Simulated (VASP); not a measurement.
OSZICAR of a VASP run on ZrSe$_{2}$ (1T layered):

**OSZICAR**
```
       N       E                     dE             d eps       ncg     rms          rms(c)
DAV:   1     0.182502969838E+03    0.18250E+03   -0.11997E+04   896   0.138E+03
DAV:   2    -0.604239561240E+01   -0.18855E+03   -0.18625E+03  1200   0.309E+02
DAV:   3    -0.158624822432E+02   -0.98201E+01   -0.98037E+01  1576   0.658E+01
DAV:   4    -0.161081975505E+02   -0.24572E+00   -0.24567E+00  1168   0.856E+00
DAV:   5    -0.161123165000E+02   -0.41189E-02   -0.41189E-02  1416   0.972E-01    0.143E+01
DAV:   6    -0.146134597024E+02    0.14989E+01   -0.74066E+00  1088   0.143E+01    0.588E+00
DAV:   7    -0.145527628535E+02    0.60697E-01   -0.50136E-01  1120   0.424E+00    0.274E+00
DAV:   8    -0.145525909465E+02    0.17191E-03   -0.96206E-02  1264   0.191E+00    0.537E-01
DAV:   9    -0.145532990055E+02   -0.70806E-03   -0.10355E-02  1176   0.803E-01    0.211E-01
DAV:  10    -0.145534877855E+02   -0.18878E-03   -0.77278E-04  1408   0.238E-01    0.776E-02
DAV:  11    -0.145534669457E+02    0.20840E-04   -0.24942E-05  1072   0.403E-02    0.243E-02
DAV:  12    -0.145534717380E+02   -0.47923E-05   -0.15974E-05  1248   0.315E-02    0.550E-03
DAV:  13    -0.145534717629E+02   -0.24890E-07   -0.40847E-07  1120   0.443E-03
   1 F= -.14553472E+02 E0= -.14553461E+02  d E =-.145535E+02
       N       E                     dE             d eps       ncg     rms          rms(c)
DAV:   1    -0.145604274400E+02   -0.69557E-02   -0.52855E-01   896   0.357E+00    0.390E-01
DAV:   2    -0.145621548840E+02   -0.17274E-02   -0.20397E-02  1128   0.720E-01    0.164E-01
DAV:   3    -0.145621129897E+02    0.41894E-04   -0.28428E-04  1120   0.100E-01    0.104E-01
DAV:   4    -0.145621035574E+02    0.94323E-05   -0.98275E-05  1152   0.548E-02    0.142E-02
DAV:   5    -0.145621019964E+02    0.15609E-05   -0.11726E-05  1136   0.201E-02    0.724E-03
DAV:   6    -0.145621014430E+02    0.55341E-06   -0.17675E-06  1032   0.795E-03    0.378E-03
DAV:   7    -0.145621014096E+02    0.33379E-07   -0.28400E-07  1000   0.303E-03
   2 F= -.14562101E+02 E0= -.14562055E+02  d E =-.862965E-02
       N       E                     dE             d eps       ncg     rms          rms(c)
DAV:   1    -0.145630726130E+02   -0.97117E-03   -0.38548E-01   896   0.305E+00    0.331E-01
DAV:   2    -0.145643474148E+02   -0.12748E-02   -0.14982E-02  1136   0.615E-01    0.136E-01
DAV:   3    -0.145643159031E+02    0.31512E-04   -0.20652E-04  1128   0.852E-02    0.863E-02
DAV:   4    -0.145643082829E+02    0.76202E-05   -0.73483E-05  1136   0.471E-02    0.124E-02
DAV:   5    -0.145643070235E+02    0.12594E-05   -0.93943E-06  1112   0.177E-02    0.626E-03
DAV:   6    -0.145643065745E+02    0.44897E-06   -0.13896E-06  1032   0.700E-03    0.333E-03
DAV:   7    -0.145643065415E+02    0.33005E-07   -0.21076E-07   880   0.262E-03
   3 F= -.14564307E+02 E0= -.14564193E+02  d E =-.108348E-01
       N       E                     dE             d eps       ncg     rms          rms(c)
DAV:   1    -0.145689247806E+02   -0.46182E-02   -0.22985E-01   896   0.372E+00    0.329E-01
DAV:   2    -0.145660649243E+02    0.28599E-02   -0.14986E-02  1064   0.749E-01    0.164E-01
DAV:   3    -0.145655874739E+02    0.47745E-03   -0.10613E-03  1168   0.222E-01    0.722E-02
DAV:   4    -0.145654667268E+02    0.12075E-03   -0.31922E-04  1224   0.129E-01    0.217E-02
DAV:   5    -0.145654650982E+02    0.16286E-05   -0.31937E-05  1016   0.384E-02    0.908E-03
DAV:   6    -0.145654647123E+02    0.38584E-06   -0.26648E-06  1248   0.991E-03    0.483E-03
DAV:   7    -0.145654647182E+02   -0.58485E-08   -0.71745E-07  1136   0.490E-03
   4 F= -.14565465E+02 E0= -.14565320E+02  d E =-.115818E-02
       N       E                     dE             d eps       ncg     rms          rms(c)
DAV:   1    -0.145676259795E+02   -0.21613E-02   -0.12740E-01   896   0.277E+00    0.245E-01
DAV:   2    -0.145660538665E+02    0.15721E-02   -0.82954E-03  1064   0.559E-01    0.122E-01
DAV:   3    -0.145657884108E+02    0.26546E-03   -0.59754E-04  1184   0.166E-01    0.539E-02
DAV:   4    -0.145657207831E+02    0.67628E-04   -0.17945E-04  1216   0.966E-02    0.162E-02
DAV:   5    -0.145657197894E+02    0.99371E-06   -0.17556E-05  1016   0.286E-02    0.677E-03
DAV:   6    -0.145657195953E+02    0.19411E-06   -0.14218E-06  1248   0.728E-03    0.360E-03
DAV:   7    -0.145657195918E+02    0.34759E-08   -0.35073E-07   976   0.350E-03
   5 F= -.14565720E+02 E0= -.14565546E+02  d E =-.141305E-02
```

**Question.** Which electronic solver shows in the log?

**Answer.** It is blocked Davidson (ALGO = Normal, or the opening steps of other solvers). The INCAR had ALGO = Normal.

**Question.** Can the final energy be trusted as converged?

**Answer.** The calculation finished and met its thresholds. It stopped with EDIFF = 1E-7, NELM = 100, NSW = 30 and EDIFFG = -0.01 after 5 ionic steps (rev-vdW-DF2, plane waves, VASP's PBE PAW potentials (set 64)).

The compound is ZrSe2 in the 1T layered structure. This cell is one point of a volume scan, at 0.97 of the reference volume. Symmetry was kept, so distortions that lower it aren't found.
